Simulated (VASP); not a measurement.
# KRb2VF6 (Fm-3m) in VASP: single point with r2SCAN

Aim: the single point of KRb2VF6 with r2SCAN.

Everything below comes from runs of VASP 6.6.1. Logs are shortened: lines on timing, memory, paths and dates and some standing lists are left out, and cuts for length are marked.

### Step 1. The cell of the first run

The structure is cubic, space group Fm-3m (No. 225). The conventional cell has a = 9.060 Å, b = 9.060 Å, c = 9.060 Å, α = 90.00°, β = 90.00°, γ = 90.00°. Within 2.6 Å of F (site symmetry 4mm) lie 1 V at 1.95 Å and 1 K at 2.58 Å. K (site symmetry m-3m) has 6 F at 2.58 Å within 3.4 Å. V (site symmetry m-3m) has 6 F at 1.95 Å within 2.6 Å. Within 4.2 Å of Rb (site symmetry -43m) lie 12 F at 3.22 Å and 4 K at 3.92 Å and 4 V at 3.92 Å.

### Step 2. Single point, r2SCAN

File POSCAR:

```
KRb2VF6
1.0
    0.0000000000      4.5301390000      4.5301390000
    4.5301390000      0.0000000000      4.5301390000
    4.5301390000      4.5301390000      0.0000000000
F K V Rb
6 1 1 2
Direct
    0.7850000000      0.2150000000      0.2150000000
    0.2150000000      0.7850000000      0.2150000000
    0.2150000000      0.7850000000      0.7850000000
    0.7850000000      0.2150000000      0.7850000000
    0.2150000000      0.2150000000      0.7850000000
    0.7850000000      0.7850000000      0.2150000000
    0.5000000000      0.5000000000      0.5000000000
    0.0000000000      0.0000000000      0.0000000000
    0.2500000000      0.2500000000      0.2500000000
    0.7500000000      0.7500000000      0.7500000000
```

File INCAR.step1:

```
ALGO = Normal
EDIFF = 1E-4
ENCUT = 520
GGA = PE
ISMEAR = -1
LASPH = True
LCHARG = False
LREAL = False
LWAVE = True
NBANDS = 52
NELM = 100
PREC = Accurate
SIGMA = 0.1469
```

File INCAR.step2:

```
ALGO = Normal
EDIFF = 1E-6
ENCUT = 520
ISIF = 2
ISMEAR = -1
ISTART = 1
LASPH = True
LCHARG = False
LMIXTAU = True
LREAL = False
LWAVE = False
METAGGA = R2SCAN
NBANDS = 52
NELM = 100
PREC = Accurate
SIGMA = 0.1469
```

File KPOINTS:

```
k-points
0
Gamma
  7 7 7
```

Potentials or basis: VASP PAW PBE potentials, release 64 (F, K_sv, V_sv, Rb_sv).

The run is started by

```bash
> cat potpaw_PBE.64/F/POTCAR potpaw_PBE.64/K_sv/POTCAR potpaw_PBE.64/V_sv/POTCAR potpaw_PBE.64/Rb_sv/POTCAR > POTCAR
> cp INCAR.step1 INCAR
> mpirun -np 1 vasp_std > vasp.out
> cp INCAR.step2 INCAR
> mpirun -np 1 vasp_std > vasp.out
```

OUTCAR:

```text
EDIFF = 1E-6
   ENCUT = 520
   ISIF = 2
   ISMEAR = -1
   ISTART = 1
   LASPH = True
   LREAL = False
   METAGGA = R2SCAN
   NELM = 100
   PREC = Accurate

 ion  position               nearest neighbor table
   1  0.785  0.215  0.215-   8 1.95   7 2.58  10 3.22  10 3.22   9 3.22   9 3.22
   2  0.215  0.785  0.215-   8 1.95   7 2.58  10 3.22  10 3.22   9 3.22   9 3.22
   3  0.215  0.785  0.785-   8 1.95   7 2.58  10 3.22  10 3.22   9 3.22   9 3.22
   4  0.785  0.215  0.785-   8 1.95   7 2.58  10 3.22  10 3.22   9 3.22   9 3.22
   5  0.215  0.215  0.785-   8 1.95   7 2.58  10 3.22  10 3.22   9 3.22   9 3.22
   6  0.785  0.785  0.215-   8 1.95   7 2.58  10 3.22  10 3.22   9 3.22   9 3.22
   7  0.500  0.500  0.500-   1 2.58   2 2.58   3 2.58   4 2.58   5 2.58   6 2.58   9 3.92   9 3.92
                             9 3.92   9 3.92  10 3.92  10 3.92  10 3.92  10 3.92
   8  0.000  0.000  0.000-   1 1.95   2 1.95   3 1.95   4 1.95   5 1.95   6 1.95  10 3.92  10 3.92
                            10 3.92   9 3.92  10 3.92   9 3.92   9 3.92   9 3.92
   9  0.250  0.250  0.250-   1 3.22   4 3.22   6 3.22   2 3.22   3 3.22   6 3.22   3 3.22   4 3.22
                             5 3.22   1 3.22   2 3.22   5 3.22   8 3.92   8 3.92   8 3.92   7 3.92
  10  0.750  0.750  0.750-   3 3.22   4 3.22   6 3.22   1 3.22   2 3.22   6 3.22   1 3.22   4 3.22
                             5 3.22   2 3.22   3 3.22   5 3.22   7 3.92   8 3.92   7 3.92   8 3.92

  LATTYP: Found a face centered cubic cell.
 ALAT       =     9.0602780000

  Lattice vectors:

 A1 = (   0.0000000000,   4.5301390000,   4.5301390000)
 A2 = (   4.5301390000,   0.0000000000,   4.5301390000)
 A3 = (   4.5301390000,   4.5301390000,   0.0000000000)

Analysis of symmetry for initial positions (statically):
=====================================================================
 Subroutine PRICEL returns:
 Original cell was already a primitive cell.

 Routine SETGRP: Setting up the symmetry group for a
 face centered cubic supercell.

 Subroutine GETGRP returns: Found 48 space group operations
 (whereof 48 operations were pure point group operations)
 out of a pool of 48 trial point group operations.

The static configuration has the point symmetry O_h .

Analysis of symmetry for dynamics (positions and initial velocities):
=====================================================================
 Subroutine PRICEL returns:
 Original cell was already a primitive cell.

 Routine SETGRP: Setting up the symmetry group for a
 face centered cubic supercell.

 Subroutine GETGRP returns: Found 48 space group operations
 (whereof 48 operations were pure point group operations)
 out of a pool of 48 trial point group operations.

The dynamic configuration has the point symmetry O_h .

 Subroutine INISYM returns: Found 48 space group operations
 (whereof 48 operations are pure point group operations),
 and found     1 'primitive' translations

----------------------------------------------------------------------------------------

                                     Primitive cell

  volume of cell :     185.9365

  direct lattice vectors                    reciprocal lattice vectors
     0.000000000  4.530139000  4.530139000    -0.110371889  0.110371889  0.110371889
     4.530139000  0.000000000  4.530139000     0.110371889 -0.110371889  0.110371889
     4.530139000  4.530139000  0.000000000     0.110371889  0.110371889 -0.110371889

  length of vectors
     6.406584013  6.406584013  6.406584013     0.191169720  0.191169720  0.191169720

  position of ions in fractional coordinates (direct lattice)
     0.785000000  0.215000000  0.215000000
     0.215000000  0.785000000  0.215000000
     0.215000000  0.785000000  0.785000000
     0.785000000  0.215000000  0.785000000
     0.215000000  0.215000000  0.785000000
     0.785000000  0.785000000  0.215000000
     0.500000000  0.500000000  0.500000000
     0.000000000  0.000000000  0.000000000
     0.250000000  0.250000000  0.250000000
     0.750000000  0.750000000  0.750000000

  ion indices of the primitive-cell ions
   primitive index   ion index
                 1           1
                 2           2
                 3           3
                 4           4
                 5           5
                 6           6
                 7           7
                 8           8
                 9           9
                10          10

----------------------------------------------------------------------------------------

 KPOINTS: k-points

Automatic generation of k-mesh.
 Grid dimensions read from file:
 generate k-points for:    7    7    7

 Generating k-lattice:

  Cartesian coordinates                     Fractional coordinates (reciprocal lattice)
    -0.015767413  0.015767413  0.015767413     0.142857143  0.000000000  0.000000000
     0.015767413 -0.015767413  0.015767413     0.000000000  0.142857143  0.000000000
     0.015767413  0.015767413 -0.015767413     0.000000000  0.000000000  0.142857143

  Length of vectors
     0.027309960  0.027309960  0.027309960

  Shift w.r.t. Gamma in fractional coordinates (k-lattice)
     0.000000000  0.000000000  0.000000000

 Subroutine IBZKPT returns following result:
 ===========================================

 Found     20 irreducible k-points:

 Following reciprocal coordinates:
            Coordinates               Weight
  0.000000  0.000000  0.000000      1.000000
  0.142857  0.000000  0.000000      8.000000
  0.285714  0.000000  0.000000      8.000000
  0.428571  0.000000  0.000000      8.000000
  0.142857  0.142857  0.000000      6.000000
  0.285714  0.142857  0.000000     24.000000
[... 12 lines left out ...]
 -0.428571  0.428571  0.142857     24.000000
 -0.285714  0.428571  0.142857     24.000000
   k-points           NKPTS =     20   k-points in BZ     NKDIM =     20   number of bands    NBANDS=     52
   number of dos      NEDOS =    301   number of ions     NIONS =     10
   total plane-waves  NPLWV = 110592
   dimension x,y,z NGX =    48 NGY =   48 NGZ =   48
   dimension x,y,z NGXF=    96 NGYF=   96 NGZF=   96
   ions per type =               6   1   1   2
   NGX,Y,Z   is equivalent  to a cutoff of  12.46, 12.46, 12.46 a.u.
   NGXF,Y,Z  is equivalent  to a cutoff of  24.91, 24.91, 24.91 a.u.
 SYSTEM =  unknown system
   PREC   = accura    normal or accurate (medium, high low for compatibility)
   ISTART =      1    job   : 0-new  1-cont  2-samecut
   ICHARG =      0    charge: 1-file 2-atom 10-const
   ISPIN  =      1    spin polarized calculation?
   LNONCOLLINEAR =      F non collinear calculations
   LSORBIT =      F    spin-orbit coupling
   LASPH  =      T    aspherical Exc in radial PAW
   ENCUT  =  520.0 eV  38.22 Ry    6.18 a.u.  11.91 11.91 11.91*2*pi/ulx,y,z
   NELM   =    100;   NELMIN=  2; NELMDL=  0     # of ELM steps
   EDIFF  = 0.1E-05   stopping-criterion for ELM
   LREAL  =      F    real-space projection
   EDIFFG = 0.1E-04   stopping-criterion for IOM
   NSW    =      0    number of steps for IOM
   IBRION =     -1    ionic relax: 0-MD 1-quasi-New 2-CG
   NFREE  =      0    steps in history (QN), initial steepest desc. (CG)
   ISIF   =      2    stress and relaxation
   ISYM   =      2    0-nonsym 1-usesym 2-fastsym
   POTIM  = 0.5000    time-step for ionic-motion
   TEBEG  =    0.0;   TEEND  =   0.0 temperature during run
   PSTRESS=    0.0 pullay stress
   NELECT =      82.0000    total number of electrons
   NUPDOWN=      -1.0000    fix difference up-down
   EMIN   =  10.00;   EMAX   =-10.00  energy-range for DOS
   EFERMI =   0.00;   METHOD = LEGACY
   ISMEAR =    -1;   SIGMA  =   0.15  broadening in eV -4-tet -1-fermi 0-gaus
   EFERMI_NEDOS =   21; number of points for ismear=-14 and -15
   IALGO  =     38    algorithm
   IMIX   =      4    mixing-type and parameters
     AMIX     =   0.40;   BMIX     =  1.00
     AMIX_MAG =   1.60;   BMIX_MAG =  1.00
  volume/ion in A,a.u.               =      18.59       125.48
  Fermi-wavevector in a.u.,A,eV,Ry     =   1.246114  2.354815 21.127142  1.552801
  Thomas-Fermi vector in A             =   2.380306
   LORBIT       =      0    0 simple, 1 ext, 2 COOP (PROOUT), +10 PAW based schemes
   METAGGA = R2SCAN    functional components
   LHFCALC =     F    Hartree Fock is set to
   AEXX    =    0.0000 exact exchange contribution
   IVDW    =     0    specifies the selected vdW correction
   LEPSILON=     F    determine dielectric tensor
   LRPA    =     F    only Hartree local field effects (RPA)
 non-spin polarized calculation
  energy-cutoff  :      520.00
  volume of cell :      185.94
 maximum number of plane-waves:      5029
   NGX = 23   NGY = 23   NGZ = 23

 number of electron      81.9999991 magnetization

 Free energy of the ion-electron system (eV)
  ---------------------------------------------------
  ext. energy  EPLUGINS =         0.00000000
  ---------------------------------------------------
  free energy    TOTEN  =       -97.10577683 eV

  energy without entropy =      -96.54718904  energy(sigma->0) =      -96.82648294

 E-fermi :   2.6422     XC(G=0):  -8.9687

 val. band max:       -3.0936114572   @ k =   0.0000   0.0000   0.0000
 cond. band min:       2.6889159060   @ k =   0.4286   0.4286   0.0000
 fundamental gap:      5.7825273632
 Fermi energy:         2.6421862824

 k-point     1 :       0.0000    0.0000    0.0000
  band No.  band energies     occupation
      1     -65.7516      2.00000
      2     -38.5277      2.00000
      3     -38.5277      2.00000
      4     -38.5276      2.00000
      5     -29.6621      2.00000
      6     -26.7868      2.00000
[... 44 lines left out ...]
     51       7.4753      0.00000
     52       8.1535      0.00000
[... 1043 lines left out ...]
     51       7.9334      0.00000
     52       8.1655      0.00000

------------------------ aborting loop because EDIFF is reached ----------------------------------------

  FORCE on cell =-STRESS in cart. coord.  units (eV):
  Direction    XX          YY          ZZ          XY          YZ          ZX
  --------------------------------------------------------------------------------------
  -------------------------------------------------------------------------------------
  Total       -2.6046184     -2.6046184     -2.6046184      0.0000000     -0.0000000      0.0000000
  in kB      -22.4434751    -22.4434751    -22.4434751      0.0000000     -0.0000000      0.0000000
  external PRESSURE =     -22.4434751 kB  Pullay stress =       0.0000000 kB

 VOLUME and BASIS-vectors are now :
 -----------------------------------------------------------------------------
  energy-cutoff  :      520.00
  volume of cell :      185.94
      direct lattice vectors                 reciprocal lattice vectors
     0.000000000  4.530139000  4.530139000    -0.110371889  0.110371889  0.110371889
     4.530139000  0.000000000  4.530139000     0.110371889 -0.110371889  0.110371889
     4.530139000  4.530139000  0.000000000     0.110371889  0.110371889 -0.110371889

 POSITION                                       TOTAL-FORCE (eV/Angst)
 -----------------------------------------------------------------------------------
      1.94796      4.53014      4.53014         0.083368      0.000000      0.000000
      4.53014      1.94796      4.53014        -0.000000      0.083368      0.000000
      7.11232      4.53014      4.53014        -0.083368      0.000000      0.000000
      4.53014      7.11232      4.53014        -0.000000     -0.083368      0.000000
      4.53014      4.53014      1.94796        -0.000000      0.000000      0.083368
      4.53014      4.53014      7.11232        -0.000000      0.000000     -0.083368
      4.53014      4.53014      4.53014        -0.000000      0.000000      0.000000
      0.00000      0.00000      0.00000        -0.000000      0.000000      0.000000
      2.26507      2.26507      2.26507         0.000000      0.000000      0.000000
      6.79521      6.79521      6.79521         0.000000      0.000000      0.000000
 -----------------------------------------------------------------------------------
    total drift:                                0.000000      0.000000     -0.000000

  FREE ENERGIE OF THE ION-ELECTRON SYSTEM (eV)
  ---------------------------------------------------
  free  energy   TOTEN  =       -97.1057768348 eV

  energy  without entropy=      -96.5471890372  energy(sigma->0) =      -96.82648294
```

Wall time 11 min (1 thread of Intel Xeon Platinum 8259CL at 2.50GHz (Skylake/Cascade Lake), shared host); peak memory 0.48 GiB.

What came out:

* Free energy: -97.1058 eV
* Pressure: -2.2 GPa
* Largest force: 0.083 eV/Å
* Band gap on the k mesh: zero (bands 41 and 42 overlap by 0.04 eV)

Forces on the atoms (eV/Å):
```
F    0.083  0.000  0.000
F    0.000  0.083  0.000
F   -0.083  0.000  0.000
F    0.000 -0.083  0.000
F    0.000  0.000  0.083
F    0.000  0.000 -0.083
K    0.000  0.000  0.000
V    0.000  0.000  0.000
Rb   0.000  0.000  0.000
Rb   0.000  0.000  0.000
```

Caveat: the PAW data sets were made with another functional, which shifts forces and pressure a little; the run has no spin polarisation; semilocal functionals often make such compounds metallic where correlation or magnetic order opens a gap, which also shifts bond lengths. With open d or f shells a metallic result of r2SCAN can be an artefact of self-interaction; +U or a hybrid may open a gap.
